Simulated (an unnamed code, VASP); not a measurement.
# BeMoS3: VASP beside the unnamed code, part 2 of 2

Wanted: the spread between two codes on one cell, functional and k mesh. The cell is generated by rule, not measured, and may not be a known phase. The cell is taken from a series of runs on this material, whose earlier steps may have relaxed, scaled, displaced or heated it; both programs get it as it stands.

VASP 6.6.1 and the unnamed code.

So far: The starting structure; VASP: relaxation of cell and atoms, PBEsol, pair 1; the unnamed code: relaxation of cell and atoms, PBEsol, pair 1; Side by side.

## (5) the unnamed code: relaxation of cell and atoms, PBEsol, pair 2

Level of this step: the unnamed code beside VASP: Kohn-Sham DFT, plane waves, PBEsol (unnamed code).

The relaxed volume is the usual yardstick between codes: in a stiff, nearly cubic crystal its relative difference is about their pressure difference at one cell divided by the bulk modulus.

The cell is taken from a series of runs on this material, whose earlier steps may have relaxed, scaled, displaced or heated it; both programs get it as it stands.

input.yaml

```yaml
crystal:
  lattice:
    - [4.3528124037, 0.0, 0.0]
    - [0.0, 4.3528124037, 0.0]
    - [0.0, 0.0, 5.781572691]
  atoms:
    - { symbol: Be, position: [0.5, 0.5, 0.1592824238] }
    - { symbol: Mo, position: [0.0, 0.0, 0.9396860198] }
    - { symbol: S, position: [0.0, 0.0, 0.5781108524] }
    - { symbol: S, position: [0.0, 0.5, 0.1197479076] }
    - { symbol: S, position: [0.5, 0.0, 0.1197479076] }
kpoints:
  mp_grid: { grid: [8, 8, 6] }
hamiltonian:
  xc: pbesol
scf:
  occupations: { method: methfessel_paxton, width: 0.15 }
output:
  forces: true
  stress: true
  eigenvalues: true
relax:
  adjacent_minimum: "off"
  f_tol: 0.001
  max_steps: 60
  cell: { stress_tol: 0.01 }
```

Launch:

```
$ dft run input.yaml --threads 8 --pin off --max-ram 14336MiB --backend cpu --events-out ev --progress --plain --runs-dir out
```

Numbers of over 12 decimals in the logs are rounded to 6 here.

The log of the run:

```text
[...]
Crystal: 5 atoms, lattice volume = 109.543 Å³
Basis set: ecut = 420 eV, 2139 PW (Γ), exchange–correlation on 60×60×80 points (8 copies of the dense FFT grid, shifted against one another)
Bands: 22, of which v1, the nominal top of the filled ones, is band 17 counted from 1 (16 counted from 0)
Symmetry: 8 space group operations
[...]
k-points: 60 of 384 (time reversal used)
[...]
cell:  # Å, volume = 109.1471 Å³
    - [4.355712, 0, -3.93872686479348e-18]
    - [0, 4.355712, 0]
    - [-5.231568367026625e-18, 0, 5.752995]
  atoms:
    - { symbol: Be, position: [0.5, 0.5, 0.159543] }
    - { symbol: Mo, position: [1.0291830009326066e-19, 0, 0.940085] }
    - { symbol: S, position: [-3.97034721187007e-19, 0, 0.576572] }
    - { symbol: S, position: [1.1342002932200568e-19, 0.5, 0.120187] }
    - { symbol: S, position: [0.5, 0, 0.120187] }
[key lines of the parts left out:]
SCF converged after 6 iterations
Free energy (F): -7643.300878 eV
Fermi energy:    6.378005 eV
P = ⅓ Tr σ = 0.0009 GPa (0.009 kbar)
```

The job ended after 8.2 s (8 threads of Intel Xeon Platinum 8559C (Emerald Rapids), shared host; peak memory 0.61 GiB).

## (6) VASP: relaxation of cell and atoms, PBEsol, pair 2

The same cell, functional, mesh and smearing now go to VASP, with its own data sets.

INCAR

```
SYSTEM = BeMoS3
PREC = Accurate
ENCUT = 600
EDIFF = 1E-07
NELM = 120
ISMEAR = 1
SIGMA = 0.15
LREAL = .FALSE.
ALGO = Normal
GGA = PS
NBANDS = 23
LASPH = .TRUE.
LORBIT = 11
LWAVE = .FALSE.
LCHARG = .FALSE.
ISIF = 3
IBRION = 2
NSW = 80
EDIFFG = -0.005
GGA_COMPAT = .FALSE.
NELMIN = 4
KPAR = 2
```

POSCAR

```
BeMoS3
1.0
    4.3528120000      0.0000000000      0.0000000000
    0.0000000000      4.3528120000      0.0000000000
    0.0000000000      0.0000000000      5.7815730000
Be Mo S
1 1 3
Direct
    0.5000000000      0.5000000000      0.1592824306
    0.0000000000      0.0000000000      0.9396859644
    0.0000000000      0.0000000000      0.5781108359
    0.0000000000      0.5000000000      0.1197478610
    0.5000000000      0.0000000000      0.1197478610
```

KPOINTS

```
Automatic mesh
0
Gamma
8 8 6
0 0 0
```

PAW data sets: Be, Mo_sv and S (PBE family, release 64).

Launch:

```
$ mpirun -np 2 vasp_std
```

The log of the run:

```text
[banner, memory and clock lines left out]
running    2 mpi-ranks, on    1 nodes
[...]
[... a notice as in an earlier step ...]

 LDA part: xc-table for (Slater+PW92), standard interpolation
 POSCAR, INCAR and KPOINTS ok, starting setup
[...]
entering main loop
       N       E                     dE             d eps       ncg     rms          rms(c)
DAV:   1     0.234641727758E+03    0.23464E+03   -0.17555E+04  2920   0.146E+03
DAV:   2    -0.156000981719E+02   -0.25024E+03   -0.24049E+03  3424   0.322E+02
DAV:   3    -0.311113241145E+02   -0.15511E+02   -0.15233E+02  3715   0.749E+01
DAV:   4    -0.314423413340E+02   -0.33102E+00   -0.33042E+00  3266   0.116E+01
[...]
DAV:  16    -0.297001031819E+02   -0.13493E-05   -0.17654E-06  3425   0.502E-03    0.107E-03
DAV:  17    -0.297001032970E+02   -0.11511E-06   -0.13852E-07  2671   0.145E-03    0.320E-04
DAV:  18    -0.297001033236E+02   -0.26525E-07   -0.29144E-08  2423   0.752E-04
   1 F= -.29700103E+02 E0= -.29700777E+02  d E =-.297001E+02
[... from here on, the cycles between the ionic steps are left out ...]
   2 F= -.29700187E+02 E0= -.29700844E+02  d E =-.838911E-04
   5 F= -.29700265E+02 E0= -.29700860E+02  d E =-.687016E-04
   6 F= -.29700308E+02 E0= -.29700885E+02  d E =-.430630E-04
   7 F= -.29700311E+02 E0= -.29700881E+02  d E =-.465936E-04
   8 F= -.29700324E+02 E0= -.29700889E+02  d E =-.130154E-04
   9 F= -.29700355E+02 E0= -.29700905E+02  d E =-.434580E-04
  10 F= -.29700375E+02 E0= -.29700896E+02  d E =-.637408E-04
  11 F= -.29700383E+02 E0= -.29700903E+02  d E =-.818479E-05
  12 F= -.29700395E+02 E0= -.29700908E+02  d E =-.194532E-04
  13 F= -.29700395E+02 E0= -.29700908E+02  d E =-.194413E-04
  14 F= -.29700396E+02 E0= -.29700909E+02  d E =-.153743E-05
 trial-energy change:   -0.000002  1 .order   -0.000001   -0.000002   -0.000001
 step:   0.5815(harm=  0.5815)  dis= 0.00012  next Energy=   -29.700398 (dE=-0.307E-05)
 reached required accuracy - stopping structural energy minimisation
```

Hardware: 2 MPI ranks of Intel Xeon Platinum 8488C (Sapphire Rapids), shared host.

OUTCAR, selected parts (step 6):

```text
  Total        0.0141157      0.0141157      0.0066732      0.0000000      0.0000000      0.0000000
  in kB        0.2070224      0.2070224      0.0978703      0.0000000      0.0000000      0.0000000
  external PRESSURE =       0.1706384 kB  Pullay stress =       0.0000000 kB

 POSITION                                       TOTAL-FORCE (eV/Angst)
 -----------------------------------------------------------------------------------
      2.17870      2.17870      0.90964        -0.000000     -0.000000      0.002566
      0.00000     -0.00000      5.41060        -0.000000      0.000000     -0.000236
      0.00000     -0.00000      3.32049         0.000000      0.000000     -0.004072
      0.00000      2.17870      0.69324        -0.000000     -0.000000      0.000871
      2.17870     -0.00000      0.69324        -0.000000     -0.000000      0.000871
 -----------------------------------------------------------------------------------
    total drift:                                0.000000     -0.000000     -0.000074

  FREE ENERGIE OF THE ION-ELECTRON SYSTEM (eV)
  ---------------------------------------------------
  free  energy   TOTEN  =       -29.7003961501 eV

  energy  without entropy=      -29.7019354956  energy(sigma->0) =      -29.70090927

[... 1 part as in an earlier step ...]

[... 3 further parts left out ...]
[key lines of the parts left out:]
E-fermi :   4.4052
```

## (7) Comparison

Both answers:

```csv
quantity,unnamed code,VASP,difference
volume (Å³),109.15,109.24,-0.09 %
"edge a after relaxation, in the typed setting (Å)",4.356,4.357,-0.04 %
"edge c after relaxation, in the typed setting (Å)",5.753,5.754,-0.01 %
```

## (8) Outcome

| Item | Value |
| --- | --- |
| difference in volume (relaxation of cell and atoms, PBEsol, pair 1) | -0.070 % |
| difference in volume (relaxation of cell and atoms, PBEsol, pair 2) | -0.088 % |

In words: The difference in volume is -0.088 % (relaxation of cell and atoms, PBEsol, pair 2), within the 1.2 % picked in this series as the mark of a large difference, as far as the stopping tolerances let one tell. 2 further pairs of this series are not shown here. Such differences can come from data sets, numerical settings and the points named under the comparisons, not from the functional's error against experiment.

[Lines on the potential files, build, host, timing and source positions are cut from VASP's logs without a mark.]

[Logs are printed without paths, hosts, clocks, repeated set-up lines and the standing remarks that a program may print on its own settings, such as how far it seeks lower states.]

[Hosts, paths, dates, database ids (printed as entryN), source tags and the programs' standing remarks are cut or masked in the printed files.]

[VASP runs that did not converge can be left out without a line of their own.]
